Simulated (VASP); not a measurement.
All values below come from AM05 GGA, VASP's PBE PAW potentials (set 64) (plane waves; VASP 6.6.1).

A VASP calculation is set up with these files.

**INCAR**
```
! general
SYSTEM  = GdN
PREC    = Accurate
ENCUT   = 520
LREAL   = .FALSE.   ! projection in real space or not
LASPH   = .TRUE.   ! aspherical one-centre terms
ICHARG  = 11

! electronic loop
EDIFF   = 1E-7
NELM    = 100   ! most electronic steps
ALGO    = Normal
LMAXMIX = 6

! smearing
ISMEAR  = 0
SIGMA   = 0.05

! functional
GGA     = AM   ! AM05

! output
LWAVE   = .FALSE.
LCHARG  = .FALSE.
LORBIT  = 11   ! lm-projected
```

### KPOINTS
```
k-points along high-symmetry lines
15
Line-mode
Reciprocal
  0.000000   0.000000   0.000000 ! GAMMA
  0.500000   0.000000   0.500000 ! X

  0.500000   0.000000   0.500000 ! X
  0.625000   0.250000   0.625000 ! U

  0.375000   0.375000   0.750000 ! K
  0.000000   0.000000   0.000000 ! GAMMA

  0.000000   0.000000   0.000000 ! GAMMA
  0.500000   0.500000   0.500000 ! L

  0.500000   0.500000   0.500000 ! L
  0.500000   0.250000   0.750000 ! W

  0.500000   0.250000   0.750000 ! W
  0.500000   0.000000   0.500000 ! X
```

File POSCAR:
```
GdN
4.925890
  0.0000000000   0.5000000436   0.5000000436
  0.5000000436   0.0000000000   0.5000000436
  0.5000000436   0.5000000436   0.0000000000
Gd N
1 1
direct
  0.0000000000   0.0000000000   0.0000000000
  0.5000000000   0.5000000000   0.5000000000
```

POTCAR, in this order: Gd_3 N (PBE.64 set). Program: vasp_std. Read from the step before: CHGCAR.

Output

### OSZICAR
```
       N       E                     dE             d eps       ncg     rms          rms(c)
DAV:   1     0.412013336444E+02    0.41201E+02   -0.68451E+03  1988   0.118E+03
DAV:   2    -0.111032089303E+02   -0.52305E+02   -0.48595E+02  2349   0.232E+02
DAV:   3    -0.139758265033E+02   -0.28726E+01   -0.26967E+01  2803   0.401E+01
DAV:   4    -0.140471342384E+02   -0.71308E-01   -0.68762E-01  2604   0.452E+00
DAV:   5    -0.140486053473E+02   -0.14711E-02   -0.14554E-02  2616   0.597E-01
DAV:   6    -0.140486407484E+02   -0.35401E-04   -0.35357E-04  2663   0.664E-02
DAV:   7    -0.140486414820E+02   -0.73366E-06   -0.73389E-06  2669   0.963E-03
DAV:   8    -0.140486415009E+02   -0.18859E-07   -0.18658E-07  2318   0.139E-03
   1 F= -.14048642E+02 E0= -.14046448E+02  d E =-.438629E-02
```

File OUTCAR:
```
 val. band max:        4.0220723053   @ k =   0.0357   0.0000   0.0357

 cond. band min:       4.0532739277   @ k =   0.0000   0.0000   0.0000



 k-point     1 :       0.0000    0.0000    0.0000
  band No.  band energies     occupation
      1     -15.5252      2.00000
      2     -15.5252      2.00000
      3     -15.5252      2.00000
      4      -8.8101      2.00000
      5       4.0533      0.82536
      6       4.0533      0.82536
      7       4.0533      0.82535
      8       7.0550      0.00000
      9       7.0550      0.00000
     10       7.0550      0.00000
     11       7.9747      0.00000

 k-point     2 :       0.0357    0.0000    0.0357
  band No.  band energies     occupation
      1     -15.5482      2.00000
      2     -15.5306      2.00000
      3     -15.5306      2.00000
      4      -8.7716      2.00000
      5       3.8507      2.00000
      6       4.0221      1.49194
      7       4.0221      1.49194
      8       6.9852      0.00000
      9       7.1474      0.00000
     10       7.1475      0.00000
     11       8.0774      0.00000

 k-point     3 :       0.0714    0.0000    0.0714
  band No.  band energies     occupation
      1     -15.6141      2.00000
      2     -15.5466      2.00000
      3     -15.5466      2.00000
      4      -8.6627      2.00000
      5       3.3615      2.00000
      6       3.9419      1.99660
      7       3.9419      1.99660
      8       6.7900      0.00000
      9       7.4095      0.00000
     10       7.4095      0.00000
     11       8.2773      0.00000

 k-point     4 :       0.1071    0.0000    0.1071
  band No.  band energies     occupation
      1     -15.7137      2.00000
      2     -15.5722      2.00000
      3     -15.5722      2.00000
      4      -8.5025      2.00000
      5       2.7776      2.00000
      6       3.8412      2.00000
      7       3.8412      2.00000
      8       6.5037      0.00000
      9       7.8071      0.00000
     10       7.8071      0.00000
...
```

The 4f electrons are frozen in the core of the lanthanide potential, so 4f levels, which can set the real gap, and their magnetism are missing. The density is held fixed in this step, so its total energy and stress have no physical meaning.

The compound is GdN in the rock salt structure. It was relaxed first. This run, without spin polarization, gives a metal: the lines "val. band max" and "cond. band min" are only the sampled levels next to the Fermi level, and their difference is no band gap.
